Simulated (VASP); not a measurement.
# AgF (P6_3mc) in VASP: a series of runs

The runs below take AgF through single point, with r2SCAN+rVV10, r2SCAN.

All numbers are computed with VASP 6.6.1; they aren't measurements. Logs are shortened: lines on timing, memory, paths and dates and some standing lists are left out, and cuts for length are marked.

**1. The cell of the first run**

Symmetry: P6_3mc, No. 186, hexagonal system. The conventional cell has a = 3.086 Å, b = 3.086 Å, c = 7.444 Å, α = 90.00°, β = 90.00°, γ = 120.00°. Within 2.8 Å of Ag (site symmetry 3m) lie 4 F at 2.15 to 2.38 Å. Within 2.8 Å of F (site symmetry 3m) lie 4 Ag at 2.15 to 2.38 Å.

**2. Single point, r2SCAN+rVV10**

POSCAR reads:

```
AgF
1.0
    3.0859288886      0.0000000000      0.0000000000
   -1.5429644443      2.6724928118      0.0000000000
    0.0000000000      0.0000000000      7.4438726084
Ag F
2 2
Direct
    0.3333333333      0.6666666667      0.0432209601
    0.6666666667      0.3333333333      0.5432209601
    0.3333333333      0.6666666667      0.3317790399
    0.6666666667      0.3333333333      0.8317790399
```

INCAR.step1 reads:

```
SYSTEM = AgF
  PREC = Accurate
  ENCUT = 520
  ISMEAR = 0
  SIGMA = 0.01
  LREAL = .FALSE.
  LASPH = .TRUE.
  NELM = 100
  NBANDS = 26
  GGA = PE
  ALGO = Normal
  EDIFF = 1E-4
  LWAVE = .TRUE.
  LCHARG = .FALSE.
```

INCAR.step2 reads:

```
SYSTEM = AgF
  PREC = Accurate
  ENCUT = 520
  EDIFF = 1E-7
  ISMEAR = 0
  SIGMA = 0.01
  LREAL = .FALSE.
  LASPH = .TRUE.
  NELM = 100
  ALGO = Normal
  ISIF = 2
  LWAVE = .FALSE.
  LCHARG = .TRUE.
  METAGGA = R2SCAN
  LMIXTAU = .TRUE.
  LUSE_VDW = .TRUE.
  IVDW_NL = 2
  BPARAM = 11.95
  CPARAM = 0.0093
  LELF = .TRUE.
  LVHAR = .TRUE.
  NBANDS = 26
  ISTART = 1
```

KPOINTS reads:

```
Automatic mesh
0
G
  6 6 2
  0 0 0
```

Potentials or basis: VASP PAW PBE potentials, release 64 (Ag, F).

Command:

```sh
$ cat potpaw_PBE.64/Ag/POTCAR potpaw_PBE.64/F/POTCAR > POTCAR
$ cp INCAR.step1 INCAR
$ mpirun -np 1 vasp_std > vasp.out
$ cp INCAR.step2 INCAR
$ mpirun -np 1 vasp_std > vasp.out
```

OUTCAR:

```text
SYSTEM = AgF
   PREC = Accurate
   ENCUT = 520
   EDIFF = 1E-7
   ISMEAR = 0
   LREAL = .FALSE.
   LASPH = .TRUE.
   NELM = 100
   ISIF = 2
   METAGGA = R2SCAN
   IVDW_NL = 2
   BPARAM = 11.95
   ISTART = 1

 ion  position               nearest neighbor table
   1  0.333  0.667  0.043-   3 2.15   4 2.38   4 2.38   4 2.38
   2  0.667  0.333  0.543-   4 2.15   3 2.38   3 2.38   3 2.38
   3  0.333  0.667  0.332-   1 2.15   2 2.38   2 2.38   2 2.38
   4  0.667  0.333  0.832-   2 2.15   1 2.38   1 2.38   1 2.38

  LATTYP: Found a hexagonal cell.
 ALAT       =     3.0859288886
 C/A-ratio  =     2.4121983614

  Lattice vectors:

 A1 = (   3.0859288886,   0.0000000000,   0.0000000000)
 A2 = (  -1.5429644443,   2.6724928118,   0.0000000000)
 A3 = (   0.0000000000,   0.0000000000,   7.4438726084)

Analysis of symmetry for initial positions (statically):
=====================================================================
 Subroutine PRICEL returns:
 Original cell was already a primitive cell.

 Routine SETGRP: Setting up the symmetry group for a
 hexagonal supercell.

 Subroutine GETGRP returns: Found 12 space group operations
 (whereof  6 operations were pure point group operations)
 out of a pool of 24 trial point group operations.

The static configuration has the point symmetry C_3v.
 The point group associated with its full space group is C_6v.

Analysis of symmetry for dynamics (positions and initial velocities):
=====================================================================
 Subroutine PRICEL returns:
 Original cell was already a primitive cell.

 Routine SETGRP: Setting up the symmetry group for a
 hexagonal supercell.

 Subroutine GETGRP returns: Found 12 space group operations
 (whereof  6 operations were pure point group operations)
 out of a pool of 24 trial point group operations.

The dynamic configuration has the point symmetry C_3v.
 The point group associated with its full space group is C_6v.

 Subroutine INISYM returns: Found 12 space group operations
 (whereof  6 operations are pure point group operations),
 and found     1 'primitive' translations

----------------------------------------------------------------------------------------

                                     Primitive cell

  volume of cell :      61.3905

[... 80 lines left out ...]
   NELM   =    100;   NELMIN=  2; NELMDL=  0     # of ELM steps
   EDIFF  = 0.1E-06   stopping-criterion for ELM
   LREAL  =      F    real-space projection
   EDIFFG = 0.1E-05   stopping-criterion for IOM
   NSW    =      0    number of steps for IOM
   IBRION =     -1    ionic relax: 0-MD 1-quasi-New 2-CG
   NFREE  =      0    steps in history (QN), initial steepest desc. (CG)
   ISIF   =      2    stress and relaxation
   ISYM   =      2    0-nonsym 1-usesym 2-fastsym
   POTIM  = 0.5000    time-step for ionic-motion
   TEBEG  =    0.0;   TEEND  =   0.0 temperature during run
   PSTRESS=    0.0 pullay stress
   NELECT =      36.0000    total number of electrons
   NUPDOWN=      -1.0000    fix difference up-down
   EMIN   =  10.00;   EMAX   =-10.00  energy-range for DOS
   EFERMI =   0.00;   METHOD = LEGACY
   ISMEAR =     0;   SIGMA  =   0.01  broadening in eV -4-tet -1-fermi 0-gaus
   EFERMI_NEDOS =   21; number of points for ismear=-14 and -15
   IALGO  =     38    algorithm
   IMIX   =      4    mixing-type and parameters
     AMIX     =   0.40;   BMIX     =  1.00
     AMIX_MAG =   1.60;   BMIX_MAG =  1.00
  volume/ion in A,a.u.               =      15.35       103.57
  Fermi-wavevector in a.u.,A,eV,Ry     =   1.370278  2.589449 25.547122  1.877660
  Thomas-Fermi vector in A             =   2.496078
   LORBIT       =      0    0 simple, 1 ext, 2 COOP (PROOUT), +10 PAW based schemes
   METAGGA = R2SCAN    functional components
   LHFCALC =     F    Hartree Fock is set to
   AEXX    =    0.0000 exact exchange contribution
   IVDW_NL    =     2    kernel type
   BPARAM     =11.9500
   IVDW    =     0    specifies the selected vdW correction
   LEPSILON=     F    determine dielectric tensor
   LRPA    =     F    only Hartree local field effects (RPA)
 non-spin polarized calculation
 Gauss-broadening in eV      SIGMA  =   0.01
  energy-cutoff  :      520.00
  volume of cell :       61.39
 maximum number of plane-waves:      1672
 NGX is ok and might be reduce to    24
   NGX = 11   NGY = 11   NGZ = 27

 number of electron      35.9999983 magnetization

 Free energy of the ion-electron system (eV)
  ---------------------------------------------------
  ext. energy  EPLUGINS =         0.00000000
  ---------------------------------------------------
  free energy    TOTEN  =       -51.97334352 eV

  energy without entropy =      -51.97334352  energy(sigma->0) =      -51.97334352

 E-fermi :   2.3884     XC(G=0): -11.0600

 val. band max:        2.2986008210   @ k =   0.3333   0.1667   0.0000
 cond. band min:       2.9772264244   @ k =   0.0000   0.0000   0.0000
 fundamental gap:      0.6786256034
 Fermi energy:         2.3884441472

 k-point     1 :       0.0000    0.0000    0.0000
  band No.  band energies     occupation
      1     -20.8313      2.00000
      2     -20.7514      2.00000
      3      -3.1068      2.00000
      4      -2.7597      2.00000
      5      -1.1293      2.00000
      6      -1.1293      2.00000
[... 395 lines left out ...]
     25      17.2063      0.00000
     26      17.2063      0.00000

------------------------ aborting loop because EDIFF is reached ----------------------------------------

  FORCE on cell =-STRESS in cart. coord.  units (eV):
  Direction    XX          YY          ZZ          XY          YZ          ZX
  --------------------------------------------------------------------------------------
  -------------------------------------------------------------------------------------
  Total       -0.6205104     -0.6205104     -0.4239721      0.0000000      0.0000000      0.0000000
  in kB      -16.1941539    -16.1941539    -11.0648734      0.0000000      0.0000000      0.0000000
  external PRESSURE =     -14.4843937 kB  Pullay stress =       0.0000000 kB

 VOLUME and BASIS-vectors are now :
 -----------------------------------------------------------------------------
  energy-cutoff  :      520.00
  volume of cell :       61.39
      direct lattice vectors                 reciprocal lattice vectors
     3.085928889  0.000000000  0.000000000     0.324051537  0.187091242  0.000000000
    -1.542964444  2.672492812  0.000000000     0.000000000  0.374182484  0.000000000
     0.000000000  0.000000000  7.443872608     0.000000000  0.000000000  0.134338677

 POSITION                                       TOTAL-FORCE (eV/Angst)
 -----------------------------------------------------------------------------------
     -0.00000      1.78166      0.32173        -0.000000      0.000000      0.018709
      1.54296      0.89083      4.04367         0.000000     -0.000000      0.018709
     -0.00000      1.78166      2.46972         0.000000      0.000000     -0.018709
      1.54296      0.89083      6.19166        -0.000000      0.000000     -0.018709
 -----------------------------------------------------------------------------------
    total drift:                               -0.000000      0.000000      0.013706

  FREE ENERGIE OF THE ION-ELECTRON SYSTEM (eV)
  ---------------------------------------------------
  free  energy   TOTEN  =       -51.9733435193 eV

  energy  without entropy=      -51.9733435193  energy(sigma->0) =      -51.97334352
```

It used 200 s of CPU time on 1 thread of AMD EPYC 7R13 Processor (Zen 3), on a shared host.

What came out:

* Free energy: -51.9733 eV
* Pressure: -1.4 GPa
* Largest force: 0.019 eV/Å
* Band gap on the k mesh: 0.68 eV (least direct gap 1.12 eV)

Forces in eV/Å, atoms in the order of the input:
```
Ag   0.000  0.000  0.019
Ag   0.000  0.000  0.019
F    0.000  0.000 -0.019
F    0.000  0.000 -0.019
```

Caveat: the k points lie up to 0.42 Å⁻¹ apart; the PAW data sets were made with another functional, which shifts forces and pressure a little.

**3. Single point, r2SCAN**

POSCAR is that of step 2.

INCAR.step1 reads:

```
SYSTEM = AgF
ALGO = Normal
EDIFF = 1E-4
ENCUT = 520
GGA = PE
ISMEAR = 0
LASPH = .TRUE.
LCHARG = .FALSE.
LREAL = .FALSE.
LWAVE = .TRUE.
NBANDS = 26
NELM = 60
PREC = Accurate
SIGMA = 0.5
```

INCAR.step2 reads:

```
SYSTEM = AgF
ALGO = Normal
EDIFF = 1E-7
ENCUT = 520
ISIF = 2
ISMEAR = 0
ISTART = 1
LASPH = .TRUE.
LCHARG = .FALSE.
LMIXTAU = .TRUE.
LREAL = .FALSE.
LWAVE = .FALSE.
METAGGA = R2SCAN
NBANDS = 26
NELM = 60
PREC = Accurate
SIGMA = 0.5
```

KPOINTS reads:

```
k-points
0
G
  6 6 2
  0 0 0
```

Potentials or basis: VASP PAW PBE potentials, release 64 (Ag, F).

Command:

```sh
$ cat potpaw_PBE.64/Ag/POTCAR potpaw_PBE.64/F/POTCAR > POTCAR
$ cp INCAR.step1 INCAR
$ mpirun -np 1 vasp_std > vasp.out
$ cp INCAR.step2 INCAR
$ mpirun -np 1 vasp_std > vasp.out
```

OUTCAR:

```text
SYSTEM = AgF
   EDIFF = 1E-7
   ENCUT = 520
   ISIF = 2
   ISMEAR = 0
   ISTART = 1
   LASPH = .TRUE.
   LREAL = .FALSE.
   METAGGA = R2SCAN
   NELM = 60
   PREC = Accurate

 ion  position               nearest neighbor table
   1  0.333  0.667  0.043-   3 2.15   4 2.38   4 2.38   4 2.38
   2  0.667  0.333  0.543-   4 2.15   3 2.38   3 2.38   3 2.38
   3  0.333  0.667  0.332-   1 2.15   2 2.38   2 2.38   2 2.38
   4  0.667  0.333  0.832-   2 2.15   1 2.38   1 2.38   1 2.38

  LATTYP: Found a hexagonal cell.
 ALAT       =     3.0859288886
[... 594 lines left out ...]
  Direction    XX          YY          ZZ          XY          YZ          ZX
  --------------------------------------------------------------------------------------
  -------------------------------------------------------------------------------------
  Total       -0.0623993     -0.0623993      0.1129018      0.0000000      0.0000000      0.0000000
  in kB       -1.6285056     -1.6285056      2.9465249      0.0000000      0.0000000      0.0000000
  external PRESSURE =      -0.1034954 kB  Pullay stress =       0.0000000 kB

 VOLUME and BASIS-vectors are now :
 -----------------------------------------------------------------------------
  energy-cutoff  :      520.00
  volume of cell :       61.39
      direct lattice vectors                 reciprocal lattice vectors
     3.085928889  0.000000000  0.000000000     0.324051537  0.187091242  0.000000000
    -1.542964444  2.672492812  0.000000000     0.000000000  0.374182484  0.000000000
     0.000000000  0.000000000  7.443872608     0.000000000  0.000000000  0.134338677

 POSITION                                       TOTAL-FORCE (eV/Angst)
 -----------------------------------------------------------------------------------
     -0.00000      1.78166      0.32173        -0.000000     -0.000000      0.004046
      1.54296      0.89083      4.04367         0.000000      0.000000      0.004046
     -0.00000      1.78166      2.46972         0.000000      0.000000     -0.004046
      1.54296      0.89083      6.19166        -0.000000     -0.000000     -0.004046
 -----------------------------------------------------------------------------------
    total drift:                               -0.000000      0.000000      0.013357

  FREE ENERGIE OF THE ION-ELECTRON SYSTEM (eV)
  ---------------------------------------------------
  free  energy   TOTEN  =       -53.2261196760 eV

  energy  without entropy=      -53.2009007070  energy(sigma->0) =      -53.21351019
```

It used 200 s of CPU time on 1 thread of AMD EPYC 7R13 Processor (Zen 3), on a shared host.

What came out:

```
Free energy            : -53.2261 eV
Pressure               : 0.0 GPa
Largest force          : 0.004 eV/Å
Band gap on the k mesh : 0.72 eV (least direct gap 1.16 eV)
```

Forces on the atoms (eV/Å):
```
Ag   0.000  0.000  0.004
Ag   0.000  0.000  0.004
F    0.000  0.000 -0.004
F    0.000  0.000 -0.004
```

Stress tensor (GPa, compression positive):
```
-0.16  0.00  0.00
 0.00 -0.16  0.00
 0.00  0.00  0.29
```

Levels at points of the mesh, in eV from the valence-band top:
```
           k point  band 14  band 15  band 16  band 17  band 18  band 19  band 20  band 21  band 22  band 23
(0.00, 0.00, 0.00)    -1.63    -1.34    -1.34    -0.44    -0.44     0.72     4.00     6.45    12.01    14.19
(0.50, 0.00, 0.00)    -1.03    -0.96    -0.27    -0.21    -0.16     5.55     5.87     7.22     8.53    12.11
(0.00, 0.00, 0.50)    -1.92    -0.79    -0.79    -0.79    -0.79     2.05     2.05     9.00     9.00    17.92
(0.50, 0.00, 0.50)    -1.06    -0.69    -0.69    -0.35    -0.35     5.59     5.59     7.82     7.82    13.50
```

Caveat: the k points lie up to 0.42 Å⁻¹ apart; so wide a smearing heats the electrons, which shifts energies and pressures; the PAW data sets were made with another functional, which shifts forces and pressure a little.

[end of part 1 of 2]
